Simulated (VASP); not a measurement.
# SmO (P-6m2) in VASP: single point with LDA+U

Aim: the single point of SmO with LDA+U.

Program: VASP 6.6.1. These are calculated values, not measurements. Logs are shortened: lines on timing, memory, paths and dates and some standing lists are left out, and cuts for length are marked.

**1. The cell of the first run**

Symmetry: P-6m2, No. 187, hexagonal system. Conventional cell: a = 3.422 Å, b = 3.422 Å, c = 3.340 Å, α = 90.00°, β = 90.00°, γ = 120.00°. Sm (site symmetry -6m2) has 6 O at 2.59 Å and 8 Sm at 3.34 to 3.42 Å within 3.5 Å. Within 3.5 Å of O (site symmetry -6m2) lie 6 Sm at 2.59 Å and 8 O at 3.34 to 3.42 Å.

**2. Single point, LDA+U**

Input file INCAR:

```
SYSTEM = SmO
  ALGO = Normal
  EDIFF = 1E-6
  ENCUT = 600
  GGA = CA
  GGA_COMPAT = .False.
  ISIF = 2
  ISMEAR = 0
  LASPH = .True.
  LCHARG = .True.
  LDAU = .True.
  LDAUJ = 0 0
  LDAUL = 3 -1
  LDAUPRINT = 1
  LDAUTYPE = 2
  LDAUU = 1 0
  LELF = .True.
  LMAXMIX = 6
  LREAL = .False.
  LVHAR = .True.
  LWAVE = .False.
  NBANDS = 18
  NELM = 200
  PREC = Accurate
  SIGMA = 0.05
```

Input file KPOINTS:

```
k-points
0
Gamma
  6 6 6
  0 0 0
```

Input file POSCAR:

```
SmO
1.0
    3.4222326400      0.0000000000      0.0000000000
   -1.7111163200      2.9637404100      0.0000000000
    0.0000000000      0.0000000000      3.3399295100
Sm O
1 1
Direct
    0.0000000000      0.0000000000      0.0000000000
    0.6666666667      0.3333333333      0.5000000000
```

Potentials or basis: VASP PAW PBE potentials, release 64 (Sm, O).

On the command line:

```bash
cat potpaw_PBE.64/Sm/POTCAR potpaw_PBE.64/O/POTCAR > POTCAR
mpirun -np 1 vasp_std > vasp.out
```

OUTCAR:

```text
SYSTEM = SmO
   EDIFF = 1E-6
   ENCUT = 600
   GGA = CA
   ISIF = 2
   ISMEAR = 0
   LASPH = .True.
   LREAL = .False.
   NELM = 200
   PREC = Accurate

 ion  position               nearest neighbor table
   1  0.000  0.000  0.000-   2 2.59   2 2.59   2 2.59   2 2.59   2 2.59   2 2.59
   2  0.667  0.333  0.500-   1 2.59   1 2.59   1 2.59   1 2.59   1 2.59   1 2.59

  LATTYP: Found a hexagonal cell.
 ALAT       =     3.4222326400
 C/A-ratio  =     0.9759504573

  Lattice vectors:

 A1 = (   3.4222326400,   0.0000000000,   0.0000000000)
 A2 = (  -1.7111163200,   2.9637404100,   0.0000000000)
 A3 = (   0.0000000000,   0.0000000000,   3.3399295100)

Analysis of symmetry for initial positions (statically):
=====================================================================
 Subroutine PRICEL returns:
 Original cell was already a primitive cell.

 Routine SETGRP: Setting up the symmetry group for a
 hexagonal supercell.

 Subroutine GETGRP returns: Found 12 space group operations
 (whereof 12 operations were pure point group operations)
 out of a pool of 24 trial point group operations.

The static configuration has the point symmetry D_3h.

Analysis of symmetry for dynamics (positions and initial velocities):
=====================================================================
 Subroutine PRICEL returns:
 Original cell was already a primitive cell.

 Routine SETGRP: Setting up the symmetry group for a
 hexagonal supercell.

 Subroutine GETGRP returns: Found 12 space group operations
 (whereof 12 operations were pure point group operations)
 out of a pool of 24 trial point group operations.

The dynamic configuration has the point symmetry D_3h.

 Subroutine INISYM returns: Found 12 space group operations
 (whereof 12 operations are pure point group operations),
 and found     1 'primitive' translations

----------------------------------------------------------------------------------------

                                     Primitive cell

  volume of cell :      33.8756

  direct lattice vectors                    reciprocal lattice vectors
     3.422232640  0.000000000  0.000000000     0.292206903  0.168705734  0.000000000
    -1.711116320  2.963740410  0.000000000     0.000000000  0.337411467  0.000000000
     0.000000000  0.000000000  3.339929510     0.000000000  0.000000000  0.299407517

  length of vectors
     3.422232640  3.422232645  3.339929510     0.337411468  0.337411467  0.299407517

  position of ions in fractional coordinates (direct lattice)
     0.000000000  0.000000000  0.000000000
     0.666666667  0.333333333  0.500000000

  ion indices of the primitive-cell ions
   primitive index   ion index
                 1           1
                 2           2

----------------------------------------------------------------------------------------

 KPOINTS: k-points

Automatic generation of k-mesh.
 Grid dimensions read from file:
 generate k-points for:    6    6    6

 Generating k-lattice:

  Cartesian coordinates                     Fractional coordinates (reciprocal lattice)
     0.048701150  0.028117622  0.000000000     0.166666667 -0.000000000  0.000000000
     0.000000000  0.056235245  0.000000000     0.000000000  0.166666667  0.000000000
     0.000000000  0.000000000  0.049901253     0.000000000  0.000000000  0.166666667

  Length of vectors
     0.056235245  0.056235245  0.049901253

  Shift w.r.t. Gamma in fractional coordinates (k-lattice)
     0.000000000  0.000000000  0.000000000

 Subroutine IBZKPT returns following result:
 ===========================================

 Found     28 irreducible k-points:

 Following reciprocal coordinates:
            Coordinates               Weight
  0.000000  0.000000  0.000000      1.000000
  0.166667  0.000000  0.000000      6.000000
  0.333333  0.000000  0.000000      6.000000
  0.500000  0.000000  0.000000      3.000000
  0.166667  0.166667  0.000000      6.000000
  0.333333  0.166667  0.000000     12.000000
[... 16 lines left out ...]
  0.166667  0.000000  0.500000      6.000000
  0.333333  0.000000  0.500000      6.000000
 [... further k-points ...]
   k-points           NKPTS =     28   k-points in BZ     NKDIM =     28   number of bands    NBANDS=     18
   number of dos      NEDOS =    301   number of ions     NIONS =      2
   total plane-waves  NPLWV =  21952
   dimension x,y,z NGX =    28 NGY =   28 NGZ =   28
   dimension x,y,z NGXF=    56 NGYF=   56 NGZF=   56
   ions per type =               1   1
   NGX,Y,Z   is equivalent  to a cutoff of  13.60, 13.60, 13.94 a.u.
   NGXF,Y,Z  is equivalent  to a cutoff of  27.20, 27.20, 27.87 a.u.
 SYSTEM =  SmO
   PREC   = accura    normal or accurate (medium, high low for compatibility)
   ISTART =      0    job   : 0-new  1-cont  2-samecut
   ICHARG =      2    charge: 1-file 2-atom 10-const
   ISPIN  =      1    spin polarized calculation?
   LNONCOLLINEAR =      F non collinear calculations
   LSORBIT =      F    spin-orbit coupling
   LASPH  =      T    aspherical Exc in radial PAW
   ENCUT  =  600.0 eV  44.10 Ry    6.64 a.u.   6.84  6.84  6.67*2*pi/ulx,y,z
   NELM   =    200;   NELMIN=  2; NELMDL= -5     # of ELM steps
   EDIFF  = 0.1E-05   stopping-criterion for ELM
   LREAL  =      F    real-space projection
   EDIFFG = 0.1E-04   stopping-criterion for IOM
   NSW    =      0    number of steps for IOM
   IBRION =     -1    ionic relax: 0-MD 1-quasi-New 2-CG
   NFREE  =      0    steps in history (QN), initial steepest desc. (CG)
   ISIF   =      2    stress and relaxation
   ISYM   =      2    0-nonsym 1-usesym 2-fastsym
   POTIM  = 0.5000    time-step for ionic-motion
   TEBEG  =    0.0;   TEEND  =   0.0 temperature during run
   PSTRESS=    0.0 pullay stress
   NELECT =      22.0000    total number of electrons
   NUPDOWN=      -1.0000    fix difference up-down
   EMIN   =  10.00;   EMAX   =-10.00  energy-range for DOS
   EFERMI =   0.00;   METHOD = LEGACY
   ISMEAR =     0;   SIGMA  =   0.05  broadening in eV -4-tet -1-fermi 0-gaus
   EFERMI_NEDOS =   21; number of points for ismear=-14 and -15
   IALGO  =     38    algorithm
   IMIX   =      4    mixing-type and parameters
     AMIX     =   0.40;   BMIX     =  1.00
     AMIX_MAG =   1.60;   BMIX_MAG =  1.00
  volume/ion in A,a.u.               =      16.94       114.30
  Fermi-wavevector in a.u.,A,eV,Ry     =   1.417708  2.679079 27.346287  2.009895
  Thomas-Fermi vector in A             =   2.538910
   LORBIT       =      0    0 simple, 1 ext, 2 COOP (PROOUT), +10 PAW based schemes
 LDA+U is selected, type is set to LDAUTYPE =  2
   angular momentum for each species LDAUL =     3   -1
   U (eV)           for each species LDAUU =   1.0  0.0
   J (eV)           for each species LDAUJ =   0.0  0.0
   GGA     = CA    functional components
   LHFCALC =     F    Hartree Fock is set to
   AEXX    =    0.0000 exact exchange contribution
   IVDW    =     0    specifies the selected vdW correction
   LEPSILON=     F    determine dielectric tensor
   LRPA    =     F    only Hartree local field effects (RPA)
 non-spin polarized calculation
 Gauss-broadening in eV      SIGMA  =   0.05
  energy-cutoff  :      600.00
  volume of cell :       33.88
 maximum number of plane-waves:      1152
 NGX is ok and might be reduce to    28
   NGX = 13   NGY = 13   NGZ = 13

atom =   1  type =  1  l = 3

 onsite density matrix

spin component  1

  0.1430 -0.0000  0.0000  0.0000 -0.0000  0.0000  0.0000
 -0.0000  0.2337 -0.0000  0.0000  0.0000 -0.0000  0.0000
  0.0000 -0.0000  0.3308  0.0000 -0.0000  0.0000  0.0000
  0.0000  0.0000  0.0000  0.6153  0.0000  0.0000  0.0000
 -0.0000  0.0000 -0.0000  0.0000  0.3308  0.0000  0.0000
  0.0000 -0.0000  0.0000  0.0000  0.0000  0.2337 -0.0000
  0.0000  0.0000  0.0000  0.0000  0.0000 -0.0000  0.8134

spin component  2

  0.1430 -0.0000  0.0000  0.0000 -0.0000  0.0000  0.0000
 -0.0000  0.2337 -0.0000  0.0000  0.0000 -0.0000  0.0000
  0.0000 -0.0000  0.3308  0.0000 -0.0000  0.0000  0.0000
  0.0000  0.0000  0.0000  0.6153  0.0000  0.0000  0.0000
 -0.0000  0.0000 -0.0000  0.0000  0.3308  0.0000  0.0000
  0.0000 -0.0000  0.0000  0.0000  0.0000  0.2337 -0.0000
  0.0000  0.0000  0.0000  0.0000  0.0000 -0.0000  0.8134

 occupancies and eigenvectors

  o =  0.1430  v =  1.0000  0.0000 -0.0000  0.0000  0.0000 -0.0000 -0.0000  0.0000  0.0000  0.0000  0.0000  0.0000  0.0000  0.0000      0.0000  0.0000  0.0000  0.0000  0.0000  0.0000  0.0000  0.0000  0.0000  0.0000  0.0000  0.0000  0.0000  0.0000
  o =  0.1430  v =  0.0000  0.0000  0.0000  0.0000  0.0000  0.0000  0.0000  1.0000  0.0000 -0.0000  0.0000  0.0000 -0.0000 -0.0000      0.0000  0.0000  0.0000  0.0000  0.0000  0.0000  0.0000  0.0000  0.0000  0.0000  0.0000  0.0000  0.0000  0.0000
  o =  0.2337  v = -0.0000  0.9902 -0.0000 -0.0000 -0.0000  0.1394 -0.0000  0.0000  0.0000  0.0000  0.0000  0.0000  0.0000  0.0000      0.0000  0.0000  0.0000  0.0000  0.0000  0.0000  0.0000  0.0000  0.0000  0.0000  0.0000  0.0000  0.0000  0.0000
  o =  0.2337  v = -0.0000  0.1394 -0.0000  0.0000  0.0000 -0.9902 -0.0000  0.0000  0.0000  0.0000  0.0000  0.0000  0.0000  0.0000      0.0000  0.0000  0.0000  0.0000  0.0000  0.0000  0.0000  0.0000  0.0000  0.0000  0.0000  0.0000  0.0000  0.0000
  o =  0.2337  v =  0.0000  0.0000  0.0000  0.0000  0.0000  0.0000  0.0000  0.0000 -0.5873  0.0000 -0.0000  0.0000  0.8093  0.0000      0.0000  0.0000  0.0000  0.0000  0.0000  0.0000  0.0000  0.0000  0.0000  0.0000  0.0000  0.0000  0.0000  0.0000
  o =  0.2337  v =  0.0000  0.0000  0.0000  0.0000  0.0000  0.0000  0.0000  0.0000  0.8093 -0.0000 -0.0000 -0.0000  0.5873 -0.0000      0.0000  0.0000  0.0000  0.0000  0.0000  0.0000  0.0000  0.0000  0.0000  0.0000  0.0000  0.0000  0.0000  0.0000
  o =  0.3308  v =  0.0000  0.0000  0.0000  0.0000  0.0000  0.0000  0.0000 -0.0000 -0.0000 -0.0000  0.0000 -1.0000 -0.0000  0.0000      0.0000  0.0000  0.0000  0.0000  0.0000  0.0000  0.0000  0.0000  0.0000  0.0000  0.0000  0.0000  0.0000  0.0000
  o =  0.3308  v = -0.0000 -0.0000 -0.0000  0.0000 -1.0000 -0.0000  0.0000  0.0000  0.0000  0.0000  0.0000  0.0000  0.0000  0.0000      0.0000  0.0000  0.0000  0.0000  0.0000  0.0000  0.0000  0.0000  0.0000  0.0000  0.0000  0.0000  0.0000  0.0000
  o =  0.3308  v =  0.0000  0.0000  0.0000  0.0000  0.0000  0.0000  0.0000  0.0000  0.0000  1.0000 -0.0000 -0.0000  0.0000 -0.0000      0.0000  0.0000  0.0000  0.0000  0.0000  0.0000  0.0000  0.0000  0.0000  0.0000  0.0000  0.0000  0.0000  0.0000
  o =  0.3308  v =  0.0000  0.0000  1.0000 -0.0000 -0.0000  0.0000 -0.0000  0.0000  0.0000  0.0000  0.0000  0.0000  0.0000  0.0000      0.0000  0.0000  0.0000  0.0000  0.0000  0.0000  0.0000  0.0000  0.0000  0.0000  0.0000  0.0000  0.0000  0.0000
  o =  0.6153  v = -0.0000 -0.0000 -0.0000 -1.0000 -0.0000 -0.0000 -0.0000  0.0000  0.0000  0.0000  0.0000  0.0000  0.0000  0.0000      0.0000  0.0000  0.0000  0.0000  0.0000  0.0000  0.0000  0.0000  0.0000  0.0000  0.0000  0.0000  0.0000  0.0000
  o =  0.6153  v =  0.0000  0.0000  0.0000  0.0000  0.0000  0.0000  0.0000 -0.0000 -0.0000 -0.0000 -1.0000 -0.0000 -0.0000 -0.0000      0.0000  0.0000  0.0000  0.0000  0.0000  0.0000  0.0000  0.0000  0.0000  0.0000  0.0000  0.0000  0.0000  0.0000
  o =  0.8134  v =  0.0000  0.0000  0.0000 -0.0000  0.0000 -0.0000  1.0000  0.0000  0.0000  0.0000  0.0000  0.0000  0.0000  0.0000      0.0000  0.0000  0.0000  0.0000  0.0000  0.0000  0.0000  0.0000  0.0000  0.0000  0.0000  0.0000  0.0000  0.0000
  o =  0.8134  v =  0.0000  0.0000  0.0000  0.0000  0.0000  0.0000  0.0000  0.0000  0.0000  0.0000 -0.0000  0.0000 -0.0000  1.0000      0.0000  0.0000  0.0000  0.0000  0.0000  0.0000  0.0000  0.0000  0.0000  0.0000  0.0000  0.0000  0.0000  0.0000

 number of electron      22.0000005 magnetization

 Free energy of the ion-electron system (eV)
  ---------------------------------------------------
  ext. energy  EPLUGINS =         0.00000000
  ---------------------------------------------------
  free energy    TOTEN  =       -14.68439703 eV

  energy without entropy =      -14.64742839  energy(sigma->0) =      -14.66591271

 E-fermi :   4.3347     XC(G=0): -11.5072

 val. band max:        4.3319912871   @ k =   0.1667   0.1667   0.5000
 cond. band min:       4.3400817678   @ k =   0.3333   0.0000   0.0000
 fundamental gap:      0.0080904807
 Fermi energy:         4.3347196138

 k-point     1 :       0.0000    0.0000    0.0000
  band No.  band energies     occupation
      1     -35.1779      2.00000
      2     -14.5403      2.00000
      3     -14.3820      2.00000
      4     -14.3820      2.00000
      5     -13.9489      2.00000
      6       0.4596      2.00000
[... 481 lines left out ...]
      5     -13.0482      2.00000
      6      -0.6187      2.00000
[... 10 lines left out ...]
     17       7.3210      0.00000
     18      10.2232      0.00000

 [... further k-points ...]

------------------------ aborting loop because EDIFF is reached ----------------------------------------

  FORCE on cell =-STRESS in cart. coord.  units (eV):
  Direction    XX          YY          ZZ          XY          YZ          ZX
  --------------------------------------------------------------------------------------
  -------------------------------------------------------------------------------------
  Total       -3.6125562     -3.6125562     -6.3023958      0.0000000      0.0000000      0.0000000
  in kB     -170.8591335   -170.8591342   -298.0775480      0.0000000      0.0000000      0.0000000
  external PRESSURE =    -213.2652719 kB  Pullay stress =       0.0000000 kB

 VOLUME and BASIS-vectors are now :
 -----------------------------------------------------------------------------
  energy-cutoff  :      600.00
  volume of cell :       33.88
      direct lattice vectors                 reciprocal lattice vectors
     3.422232640  0.000000000  0.000000000     0.292206903  0.168705734  0.000000000
    -1.711116320  2.963740410  0.000000000     0.000000000  0.337411467  0.000000000
     0.000000000  0.000000000  3.339929510     0.000000000  0.000000000  0.299407517

 POSITION                                       TOTAL-FORCE (eV/Angst)
 -----------------------------------------------------------------------------------
      0.00000      0.00000      0.00000         0.000000      0.000000      0.000000
      1.71112      0.98791      1.66996        -0.000000     -0.000000      0.000000
 -----------------------------------------------------------------------------------
    total drift:                               -0.000000      0.000000      0.000000

  FREE ENERGIE OF THE ION-ELECTRON SYSTEM (eV)
  ---------------------------------------------------
  free  energy   TOTEN  =       -14.6843970263 eV

  energy  without entropy=      -14.6474283894  energy(sigma->0) =      -14.66591271
```

It took 3.1 min on 1 thread of Intel Xeon 8481C, shared host; peak memory 0.17 GiB.

What came out:

- Free energy: -14.6844 eV
- Pressure: -21.3 GPa
- Band gap on the k mesh: zero (bands 11 and 12 overlap by 0.14 eV)

Eigenvalues of the final occupation matrices:
```csv
site,spin,trace,eigenvalues
site 1 f,1,2.70,0.14 0.23 0.23 0.33 0.33 0.62 0.81
site 1 f,2,2.70,0.14 0.23 0.23 0.33 0.33 0.62 0.81
```

Caveat: the stress differs along the axes, from -30 to -17 GPa; the PAW data sets were made with another functional, which shifts forces and pressure a little; spin-orbit coupling is left out, which moves the levels of the heavy elements; the run has no spin polarisation; U without spin polarisation on a metal has little footing. Spin polarisation is off, so any magnetic state and its effect on volume and gap are missing.
